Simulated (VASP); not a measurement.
Method: PBE GGA, VASP's PBE PAW potentials (set 64) (plane waves; VASP 6.6.1).

Input for VASP

### INCAR
```
SYSTEM = SiNi
PREC = Accurate
ENCUT = 300
EDIFF = 1E-6
NELM = 100
ALGO = Normal
LREAL = .FALSE.
LASPH = .TRUE.
ISMEAR = -1
SIGMA = 0.1
GGA = PE
LMAXMIX = 4
LWAVE = .FALSE.
LCHARG = .FALSE.
ISIF = 2
```

KPOINTS:
```
Automatic mesh
0
Gamma
5 8 5
0 0 0
```

**POSCAR**
```
SiNi
1
    4.9555710000     0.0000000000     0.0000000000
    0.0000000000     3.2011690000     0.0000000000
    0.0000000000     0.0000000000     5.3683210000
Si Ni
4 4
Direct
  0.8210900000   0.7500000000   0.5823200000
  0.1789100000   0.2500000000   0.4176800000
  0.6789100000   0.2500000000   0.0823200000
  0.3210900000   0.7500000000   0.9176800000
  0.5079500000   0.2500000000   0.6885200000
  0.4920500000   0.7500000000   0.3114800000
  0.9920500000   0.7500000000   0.1885200000
  0.0079500000   0.2500000000   0.8114800000
```

POTCAR, in this order: Si Ni (PBE.64 set). Program: vasp_std.

At this cut-off the stress carries a Pulay error, which pulls relaxed volumes low.

**Question.** Estimate the energy per atom (σ→0), pressure, largest force, band gap (on the k-mesh).

**Answer.** 
```
Property                                                     Value
------------------------  ----------------------------------------
energy per atom (σ→0)                               -5.805 eV/atom
band gap (on the k-mesh)  none (metal, semimetal or under 0.01 eV)
pressure                                                 32.72 GPa
largest force                                           0.466 eV/Å
```

OSZICAR:
```
...
DAV:   9    -0.464762988215E+02    0.20015E+00   -0.91163E-01  3840   0.128E+01    0.900E-01
DAV:  10    -0.464771383921E+02   -0.83957E-03   -0.47006E-02  3427   0.188E+00    0.552E-01
DAV:  11    -0.464749232975E+02    0.22151E-02   -0.12019E-02  4210   0.141E+00    0.163E-01
DAV:  12    -0.464747989659E+02    0.12433E-03   -0.56440E-04  3526   0.185E-01    0.868E-02
DAV:  13    -0.464747722925E+02    0.26673E-04   -0.18137E-04  4484   0.940E-02    0.312E-02
DAV:  14    -0.464747705202E+02    0.17723E-05   -0.36104E-05  4015   0.730E-02    0.984E-03
DAV:  15    -0.464747703173E+02    0.20293E-06   -0.17416E-06  2077   0.111E-02
   1 F= -.46474770E+02 E0= -.46443909E+02  d E =-.617220E-01
```

The structure is a computed database's SiNi entry (Pnma) with each cell edge scaled by 0.98, which changes the volume by -5.9 %. The cell was not relaxed at this level. The entry's own cell is already clearly smaller than that of NiSi at ambient pressure, so the pressure reflects a stronger compression than the scaling alone. The run is not spin-polarised, so no magnetic state was tried.
